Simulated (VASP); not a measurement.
Calculation: PBE GGA, VASP's PBE PAW potentials (set 64) (plane waves; VASP 6.6.1).

Input for VASP

File POSCAR:
```
WSi2
4.5254030
 -0.3546645459   0.3546645459   0.8651163222
  0.3546645459  -0.3546645459   0.8651163222
  0.3546645459   0.3546645459  -0.8651163222
Si W
2 1
Cart
  0.0147480158   0.0032278020   1.1461450339
 -0.0288615368   0.0143997352   0.5946662529
  0.0141145849  -0.0176278919  -0.0105795075
```

**KPOINTS**
```
Automatic mesh
0
Gamma
7 7 9
0 0 0
```

**INCAR**
```
! general
SYSTEM   =  WSi2
PREC     =  Accurate
ENCUT    =  300
LREAL    =  .False.
LASPH    =  .True.

! electronic loop
EDIFF    =  1E-6
NELM     =  100
ALGO     =  Normal
LMAXMIX  =  6

! smearing
ISMEAR   =  0
SIGMA    =  0.136

! functional
GGA      =  PE

! ions
ISIF     =  2

! output
LWAVE    =  .False.
LCHARG   =  .False.
```

POTCAR, in this order: Si W_sv (PBE.64 set). Program: vasp_std.

What VASP printed:

### OUTCAR
```
 ion  position               nearest neighbor table
   1  0.667  0.683  0.025-   2 2.50   2 2.53   3 2.57   3 2.57   2 2.60   3 2.60   3 2.68   3 2.69
                             2 2.77   2 2.83
   2  0.364  0.303  0.980-   3 2.35   1 2.50   1 2.53   3 2.54   1 2.60   3 2.60   3 2.75   1 2.77
                             3 2.77   1 2.83
   3  0.969  0.014  0.995-   2 2.35   2 2.54   1 2.57   1 2.57   1 2.60   2 2.60   1 2.68   1 2.69
                             2 2.75   2 2.77
  LATTYP: Found a body centered tetragonal cell.
 ALAT       =     3.2100000000
 C/A-ratio  =     2.4392523364
 Subroutine PRICEL returns:
 Original cell was already a primitive cell.
 Subroutine GETGRP returns: Found  1 space group operations
The static configuration has the point symmetry C_1 .
The dynamic configuration has the point symmetry C_1 .
 Subroutine INISYM returns: Found  1 space group operations
 Subroutine IBZKPT returns following result:
 Found    221 irreducible k-points:

 Following reciprocal coordinates:
            Coordinates               Weight
  0.000000  0.000000  0.000000      1.000000
  0.142857 -0.000000  0.000000      2.000000
  0.285714 -0.000000  0.000000      2.000000
  0.428571 -0.000000  0.000000      2.000000
...
```

### OSZICAR
```
       N       E                     dE             d eps       ncg     rms          rms(c)
DAV:   1     0.899176315522E+02    0.89918E+02   -0.82634E+03  6661   0.100E+03
DAV:   2    -0.225004140584E+02   -0.11242E+03   -0.11101E+03  7722   0.282E+02
DAV:   3    -0.252246692652E+02   -0.27243E+01   -0.26848E+01  8975   0.414E+01
DAV:   4    -0.252421552094E+02   -0.17486E-01   -0.17443E-01  7512   0.376E+00
DAV:   5    -0.252423548508E+02   -0.19964E-03   -0.19964E-03  8940   0.383E-01    0.266E+01
DAV:   6    -0.245013213936E+02    0.74103E+00   -0.40325E+00  8044   0.152E+01    0.955E+00
DAV:   7    -0.244121937447E+02    0.89128E-01   -0.27837E-01  7526   0.321E+00    0.459E+00
DAV:   8    -0.243923769170E+02    0.19817E-01   -0.48189E-02  8835   0.187E+00    0.334E-01
DAV:   9    -0.243916988103E+02    0.67811E-03   -0.19693E-03  7701   0.383E-01    0.174E-01
DAV:  10    -0.243916165626E+02    0.82248E-04   -0.38634E-04  8492   0.175E-01    0.546E-02
DAV:  11    -0.243916151124E+02    0.14502E-05   -0.33967E-05  8065   0.545E-02    0.174E-02
DAV:  12    -0.243916157766E+02   -0.66422E-06   -0.23409E-06  5801   0.136E-02
   1 F= -.24391616E+02 E0= -.24390686E+02  d E =-.185912E-02
```

**OUTCAR**
```
------------------------ aborting loop because EDIFF is reached ----------------------------------------
  FORCE on cell =-STRESS in cart. coord.  units (eV):
  Direction    XX          YY          ZZ          XY          YZ          ZX
  --------------------------------------------------------------------------------------
  Total        2.1507235      2.4352863      2.2432442     -1.0747770      0.6548916     -1.0147820
  in kB       85.4187753     96.7205531     89.0933526    -42.6861630     26.0098690    -40.3033842
  external PRESSURE =      90.4108937 kB  Pullay stress =       0.0000000 kB
  volume of cell :       40.34
      direct lattice vectors                 reciprocal lattice vectors
    -1.605000000  1.605000000  3.915000000     0.000000000  0.311526480  0.127713921
     1.605000000 -1.605000000  3.915000000     0.311526480  0.000000000  0.127713921
     1.605000000  1.605000000 -3.915000000     0.311526480  0.311526480  0.000000000
 POSITION                                       TOTAL-FORCE (eV/Angst)
 -----------------------------------------------------------------------------------
      0.06674      0.01461      5.18677        -0.523309     -0.310529      0.410359
      1.47439      1.67016     -1.22390         2.099095     -1.418296     -1.955551
      0.06387      3.13023     -0.04788        -1.575785      1.728824      1.545192
 -----------------------------------------------------------------------------------
    total drift:                                0.000248     -0.000308      0.000138
  FREE ENERGIE OF THE ION-ELECTRON SYSTEM (eV)
  ---------------------------------------------------
  free  energy   TOTEN  =       -24.3916157766 eV

  energy  without entropy=      -24.3897566598  energy(sigma->0) =      -24.39068622
```
(Selected blocks of OUTCAR.)

At this cut-off the stress carries a Pulay error, which pulls relaxed volumes low.

The structure is a typed WSi2 crystal. The cell was not relaxed at this level, atoms are displaced from their ideal sites. The k-mesh is coarse (spacing up to 0.31 per Å, 2π included), so the numbers may not be converged in it.
